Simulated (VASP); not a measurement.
Here is the system:

```yaml
crystal:
  lattice:
    - [0.00000, 2.69502, 2.69502]
    - [2.69502, 0.00000, 2.69502]
    - [2.69502, 2.69502, 0.00000]
  atoms:
    - { symbol: Ga, position: [0.00000, 0.00000, 0.00000] }
    - { symbol: P, position: [0.25000, 0.25000, 0.25000] }
```

Computed with LDA (Ceperley-Alder, Perdew-Zunger), VASP's LDA PAW potentials (set 64) (plane waves; VASP). Run with 480 eV cut-off, 10×10×10 Γ-centred mesh, Gaussian smearing of 0.050 eV, potentials Ga_d P.

Each row applies one change to this cell, which was relaxed at other settings and keeps the small stress of the first row; at a fixed cut-off the stress holds a Pulay part, so it need not integrate to ΔE exactly. Stress is in GPa, positive when the cell is compressed; gaps are those on the k-mesh, and 0.00 means metallic.

| change | ΔE (meV/atom) | σxx | σyy | σzz | largest shear component, with its sign (GPa) | gap (eV) |
|---|---|---|---|---|---|---|
| none | 0.0 | 0.16 | 0.16 | 0.16 | 0.00 | 1.40 |
| shear strain γ_xy = +0.5 % with the ions relaxed | 0.1 | 0.15 | 0.15 | 0.15 | -0.35 | 1.38 |
| shear strain γ_xy = -0.5 % with the ions relaxed | 0.1 | 0.15 | 0.15 | 0.15 | 0.35 | 1.38 |
| shear strain γ_xy = +1.0 % with the ions relaxed | 0.4 | 0.16 | 0.16 | 0.15 | -0.70 | 1.35 |
| shear strain γ_xy = -1.0 % with the ions relaxed | 0.4 | 0.16 | 0.16 | 0.15 | 0.70 | 1.35 |
| shear strain γ_xy = +1.5 % with the ions relaxed | 1.0 | 0.16 | 0.16 | 0.14 | -1.06 | 1.31 |
| shear strain γ_xy = -1.5 % with the ions relaxed | 1.0 | 0.16 | 0.16 | 0.14 | 1.06 | 1.31 |
| shear strain γ_xy = +2.0 % with the ions relaxed | 1.7 | 0.17 | 0.17 | 0.15 | -1.42 | 1.25 |
| shear strain γ_xy = -2.0 % with the ions relaxed | 1.7 | 0.17 | 0.17 | 0.15 | 1.42 | 1.25 |
| shear strain γ_xy = +2.5 % with the ions relaxed | 2.7 | 0.18 | 0.18 | 0.14 | -1.77 | 1.19 |
| shear strain γ_xy = -2.5 % with the ions relaxed | 2.7 | 0.18 | 0.18 | 0.14 | 1.77 | 1.19 |
| shear strain γ_xy = +3.0 % with the ions relaxed | 3.9 | 0.20 | 0.20 | 0.14 | -2.12 | 1.13 |
| shear strain γ_xy = -3.0 % with the ions relaxed | 3.9 | 0.20 | 0.20 | 0.14 | 2.12 | 1.13 |

Failed runs are left out, and for metals the shear rows, which the mesh's noise covers.

The compound is GaP in the zinc blende structure.
